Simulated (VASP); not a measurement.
Here is the system:

```
CELL_PARAMETERS angstrom
      4.01543     0.00000     0.00000
     -2.00772     3.47746     0.00000
      0.00000     0.00000     6.81288
ATOMIC_POSITIONS crystal
  Ca 0.00000 0.00000 0.00000
  Zn 0.33333 0.66667 0.63328
  Zn 0.66667 0.33333 0.36672
  P  0.66667 0.33333 0.73625
  P  0.33333 0.66667 0.26375
```

All values below come from PBE GGA, VASP's PBE PAW potentials (set 64) (plane waves; VASP). Run with 400 eV cut-off, KSPACING 0.8 per Å, Gaussian smearing of 0.050 eV, potentials Ca_sv Zn P.

Q: Give the force on each atom (eV/Å).

A: 
| atom | Fx | Fy | Fz |
|---|---|---|---|
| Ca1 | 0.000 | 0.000 | 0.000 |
| Zn2 | 0.000 | 0.000 | -0.040 |
| Zn3 | 0.000 | 0.000 | 0.040 |
| P4 | 0.000 | 0.000 | 0.294 |
| P5 | 0.000 | 0.000 | -0.294 |

Q: Give the stress tensor in GPa (positive for a compressed cell).

A: 
```
2.54  0.00  0.00
0.00  2.54  0.00
0.00  0.00  0.58
```
The pressure is its mean diagonal, 1.89 GPa.

The structure comes from a computed database's CaZn2P2 entry (P-3m1); how it stands against other phases isn't given here. The cell was not relaxed at this level. The run is one of a series of settings (KGAMMA = .FALSE., KSPACING = 0.8, KPOINTS file removed against the base run), some of them coarse on purpose.
